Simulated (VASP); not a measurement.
OSZICAR of a VASP run on CuPb32Te32:

OSZICAR:
```
...
RMM:   2    -0.238676883582E+03   -0.27517E-02   -0.31532E-02   927   0.357E-01    0.142E-01
RMM:   3    -0.238677401775E+03   -0.51819E-03   -0.62670E-03  1055   0.196E-01    0.104E-01
RMM:   4    -0.238677459710E+03   -0.57935E-04   -0.14539E-03   965   0.997E-02    0.778E-02
RMM:   5    -0.238677484044E+03   -0.24333E-04   -0.64167E-04   927   0.496E-02    0.371E-02
RMM:   6    -0.238677498233E+03   -0.14189E-04   -0.15068E-04   748   0.187E-02    0.147E-02
RMM:   7    -0.238677499769E+03   -0.15363E-05   -0.20933E-05   504   0.126E-02
   8 F= -.23867750E+03 E0= -.23866389E+03  d E =-.940011E-01  mag=     1.0000
       N       E                     dE             d eps       ncg     rms          rms(c)
DAV:   1    -0.238688336247E+03   -0.10838E-01   -0.45949E+00   800   0.353E+00    0.135E+00
RMM:   2    -0.238713364254E+03   -0.25028E-01   -0.28337E-01   937   0.109E+00    0.392E-01
RMM:   3    -0.238717893886E+03   -0.45296E-02   -0.59318E-02  1041   0.642E-01    0.288E-01
RMM:   4    -0.238718580778E+03   -0.68689E-03   -0.16567E-02  1047   0.313E-01    0.224E-01
RMM:   5    -0.238718635280E+03   -0.54502E-04   -0.46089E-03   987   0.107E-01    0.990E-02
RMM:   6    -0.238718725362E+03   -0.90081E-04   -0.11680E-03  1007   0.435E-02    0.352E-02
RMM:   7    -0.238718742044E+03   -0.16682E-04   -0.18364E-04   836   0.266E-02    0.193E-02
RMM:   8    -0.238718746116E+03   -0.40719E-05   -0.32579E-05   532   0.142E-02
   9 F= -.23871875E+03 E0= -.23870495E+03  d E =-.412463E-01  mag=     1.0000
       N       E                     dE             d eps       ncg     rms          rms(c)
DAV:   1    -0.238706467436E+03    0.12275E-01   -0.40660E+00   800   0.332E+00    0.130E+00
RMM:   2    -0.238728795236E+03   -0.22328E-01   -0.25306E-01   939   0.102E+00    0.374E-01
RMM:   3    -0.238732710164E+03   -0.39149E-02   -0.51763E-02  1038   0.597E-01    0.271E-01
RMM:   4    -0.238733313305E+03   -0.60314E-03   -0.14648E-02  1045   0.295E-01    0.211E-01
RMM:   5    -0.238733358751E+03   -0.45446E-04   -0.40396E-03   984   0.102E-01    0.930E-02
RMM:   6    -0.238733442392E+03   -0.83641E-04   -0.10501E-03  1003   0.415E-02    0.329E-02
RMM:   7    -0.238733457573E+03   -0.15180E-04   -0.16584E-04   815   0.259E-02    0.181E-02
RMM:   8    -0.238733461788E+03   -0.42150E-05   -0.31236E-05   532   0.129E-02
  10 F= -.23873346E+03 E0= -.23871951E+03  d E =-.559620E-01  mag=     1.0000
       N       E                     dE             d eps       ncg     rms          rms(c)
DAV:   1    -0.238741310050E+03   -0.78525E-02   -0.17460E+00   896   0.214E+00    0.867E-01
RMM:   2    -0.238750866060E+03   -0.95560E-02   -0.11158E-01   938   0.632E-01    0.239E-01
RMM:   3    -0.238752710072E+03   -0.18440E-02   -0.21038E-02  1097   0.277E-01    0.186E-01
RMM:   4    -0.238752849199E+03   -0.13913E-03   -0.30114E-03  1060   0.108E-01    0.137E-01
RMM:   5    -0.238752790408E+03    0.58791E-04   -0.72540E-04   911   0.701E-02    0.590E-02
RMM:   6    -0.238752806943E+03   -0.16535E-04   -0.40633E-04   910   0.507E-02    0.250E-02
RMM:   7    -0.238752814030E+03   -0.70865E-05   -0.14079E-04   713   0.299E-02    0.167E-02
RMM:   8    -0.238752816311E+03   -0.22815E-05   -0.62890E-05   636   0.137E-02
  11 F= -.23875282E+03 E0= -.23873935E+03  d E =-.193545E-01  mag=     1.0000
       N       E                     dE             d eps       ncg     rms          rms(c)
DAV:   1    -0.238749927943E+03    0.28861E-02   -0.14039E+00   816   0.192E+00    0.777E-01
RMM:   2    -0.238757636842E+03   -0.77089E-02   -0.89863E-02   935   0.564E-01    0.209E-01
RMM:   3    -0.238759123713E+03   -0.14869E-02   -0.16866E-02  1104   0.237E-01    0.168E-01
RMM:   4    -0.238759222952E+03   -0.99239E-04   -0.21070E-03  1073   0.765E-02    0.118E-01
RMM:   5    -0.238759178043E+03    0.44910E-04   -0.40132E-04   921   0.473E-02    0.500E-02
RMM:   6    -0.238759185927E+03   -0.78836E-05   -0.20071E-04   885   0.387E-02    0.205E-02
RMM:   7    -0.238759188770E+03   -0.28433E-05   -0.65643E-05   592   0.258E-02
  12 F= -.23875919E+03 E0= -.23874621E+03  d E =-.257270E-01  mag=     1.0000
       N       E                     dE             d eps       ncg     rms          rms(c)
DAV:   1    -0.238759588465E+03   -0.40254E-03   -0.23814E+00   800   0.260E+00    0.721E-01
RMM:   2    -0.238768790781E+03   -0.92023E-02   -0.10550E-01   938   0.790E-01    0.249E-01
RMM:   3    -0.238770781486E+03   -0.19907E-02   -0.28567E-02  1025   0.464E-01    0.186E-01
RMM:   4    -0.238771118158E+03   -0.33667E-03   -0.86039E-03   998   0.226E-01    0.153E-01
RMM:   5    -0.238771226060E+03   -0.10790E-03   -0.24594E-03  1009   0.690E-02    0.863E-02
RMM:   6    -0.238771218862E+03    0.71980E-05   -0.34767E-04   936   0.343E-02    0.259E-02
RMM:   7    -0.238771228116E+03   -0.92541E-05   -0.10186E-04   667   0.177E-02    0.162E-02
RMM:   8    -0.238771228523E+03   -0.40662E-06   -0.21675E-05   498   0.139E-02
  13 F= -.23877123E+03 E0= -.23875850E+03  d E =-.120398E-01  mag=     1.0000
       N       E                     dE             d eps       ncg     rms          rms(c)
DAV:   1    -0.238765646363E+03    0.55818E-02   -0.20790E+00   864   0.243E+00    0.677E-01
RMM:   2    -0.238773568121E+03   -0.79218E-02   -0.90356E-02   935   0.704E-01    0.221E-01
RMM:   3    -0.238775224468E+03   -0.16563E-02   -0.22178E-02  1030   0.397E-01    0.166E-01
RMM:   4    -0.238775580090E+03   -0.35562E-03   -0.71954E-03  1008   0.199E-01    0.143E-01
RMM:   5    -0.238775632293E+03   -0.52203E-04   -0.18134E-03  1007   0.646E-02    0.800E-02
RMM:   6    -0.238775636030E+03   -0.37370E-05   -0.31994E-04   912   0.258E-02    0.234E-02
RMM:   7    -0.238775640122E+03   -0.40917E-05   -0.63929E-05   637   0.197E-02
  14 F= -.23877564E+03 E0= -.23876317E+03  d E =-.164514E-01  mag=     1.0000
       N       E                     dE             d eps       ncg     rms          rms(c)
DAV:   1    -0.238769812937E+03    0.58231E-02   -0.33734E+00   800   0.309E+00    0.842E-01
RMM:   2    -0.238782533725E+03   -0.12721E-01   -0.14446E-01   937   0.946E-01    0.298E-01
RMM:   3    -0.238784956205E+03   -0.24225E-02   -0.38699E-02   994   0.569E-01    0.218E-01
RMM:   4    -0.238785620268E+03   -0.66406E-03   -0.13739E-02  1046   0.275E-01    0.184E-01
RMM:   5    -0.238785718040E+03   -0.97772E-04   -0.27885E-03   984   0.697E-02    0.101E-01
RMM:   6    -0.238785721456E+03   -0.34159E-05   -0.56092E-04   948   0.397E-02    0.279E-02
RMM:   7    -0.238785735285E+03   -0.13829E-04   -0.14724E-04   769   0.207E-02    0.196E-02
RMM:   8    -0.238785735096E+03    0.18902E-06   -0.27160E-05   515   0.137E-02
  15 F= -.23878574E+03 E0= -.23877293E+03  d E =-.100950E-01  mag=     1.0000
       N       E                     dE             d eps       ncg     rms          rms(c)
DAV:   1    -0.238781618605E+03    0.41167E-02   -0.13308E+00   872   0.194E+00    0.531E-01
RMM:   2    -0.238786523310E+03   -0.49047E-02   -0.55051E-02   938   0.552E-01    0.174E-01
RMM:   3    -0.238787446726E+03   -0.92342E-03   -0.12965E-02  1019   0.313E-01    0.130E-01
RMM:   4    -0.238787664836E+03   -0.21811E-03   -0.43372E-03  1014   0.158E-01    0.113E-01
RMM:   5    -0.238787708861E+03   -0.44025E-04   -0.11726E-03   971   0.511E-02    0.608E-02
RMM:   6    -0.238787715554E+03   -0.66932E-05   -0.19734E-04   864   0.209E-02    0.183E-02
RMM:   7    -0.238787718918E+03   -0.33638E-05   -0.36472E-05   538   0.176E-02
  16 F= -.23878772E+03 E0= -.23877472E+03  d E =-.120788E-01  mag=     1.0000
       N       E                     dE             d eps       ncg     rms          rms(c)
DAV:   1    -0.238781724681E+03    0.59909E-02   -0.29387E+00   800   0.289E+00    0.719E-01
RMM:   2    -0.238790739217E+03   -0.90145E-02   -0.10470E-01   938   0.857E-01    0.277E-01
RMM:   3    -0.238792830704E+03   -0.20915E-02   -0.33409E-02  1004   0.523E-01    0.211E-01
RMM:   4    -0.238793193072E+03   -0.36237E-03   -0.10025E-02  1020   0.245E-01    0.168E-01
RMM:   5    -0.238793333054E+03   -0.13998E-03   -0.26303E-03   964   0.673E-02    0.102E-01
RMM:   6    -0.238793331535E+03    0.15184E-05   -0.49723E-04   945   0.391E-02    0.334E-02
RMM:   7    -0.238793343746E+03   -0.12211E-04   -0.14132E-04   725   0.203E-02    0.193E-02
RMM:   8    -0.238793343584E+03    0.16192E-06   -0.28622E-05   514   0.128E-02
  17 F= -.23879334E+03 E0= -.23878000E+03  d E =-.562467E-02  mag=     1.0000
       N       E                     dE             d eps       ncg     rms          rms(c)
DAV:   1    -0.238793062152E+03    0.28159E-03   -0.13798E-01   928   0.625E-01    0.157E-01
RMM:   2    -0.238793480165E+03   -0.41801E-03   -0.46774E-03   968   0.151E-01    0.504E-02
RMM:   3    -0.238793569110E+03   -0.88946E-04   -0.95563E-04  1055   0.560E-02    0.419E-02
RMM:   4    -0.238793574180E+03   -0.50699E-05   -0.11106E-04   735   0.248E-02    0.281E-02
RMM:   5    -0.238793573439E+03    0.74106E-06   -0.26249E-05   521   0.179E-02
  18 F= -.23879357E+03 E0= -.23878016E+03  d E =-.585452E-02  mag=     1.0000
       N       E                     dE             d eps       ncg     rms          rms(c)
DAV:   1    -0.238791051008E+03    0.25232E-02   -0.17294E+00   832   0.222E+00    0.489E-01
RMM:   2    -0.238795268647E+03   -0.42176E-02   -0.49969E-02   931   0.621E-01    0.197E-01
RMM:   3    -0.238796238066E+03   -0.96942E-03   -0.17510E-02  1005   0.390E-01    0.143E-01
RMM:   4    -0.238796457303E+03   -0.21924E-03   -0.53379E-03  1009   0.170E-01    0.118E-01
RMM:   5    -0.238796512713E+03   -0.55409E-04   -0.11635E-03   910   0.426E-02    0.718E-02
RMM:   6    -0.238796499191E+03    0.13522E-04   -0.22503E-04   866   0.350E-02    0.206E-02
RMM:   7    -0.238796507424E+03   -0.82335E-05   -0.89463E-05   626   0.162E-02
  19 F= -.23879651E+03 E0= -.23878300E+03  d E =-.293399E-02  mag=     1.0000
```

### Question
Which electronic solver shows in the log?

### Answer
Both blocked Davidson (DAV) and RMM-DIIS (RMM): each ionic step shown in full opens with one Davidson step and goes on with RMM-DIIS. The INCAR had ALGO = Fast.

### Question
How was spin treated?

### Answer
Collinear spin (ISPIN = 2): the summary line carries one mag value, 1.00 μB in the cell.

### Question
Can the final energy be trusted as converged?

### Answer
The run converged. It stopped with EDIFF = 1E-5, NELM = 100, NSW = 120 and EDIFFG = -0.03 after 19 ionic steps (PBE GGA, plane waves, VASP's PBE PAW potentials (set 64)). The cell is charged, with a uniform compensating background. The supercell is sampled at Γ alone, which is coarse: total energies, pressure and levels can be off, energies of defects by several tenths of an eV.

The cell is a supercell with a defect, built from PbTe (rock salt): Cu_i, charge +2. Cu itself carries almost no moment (0.002 μB): the unpaired spin is spread over the host, so this is not a localised Cu²⁺ ion. The total moment is imposed (NUPDOWN), so this need not be the lowest spin state.
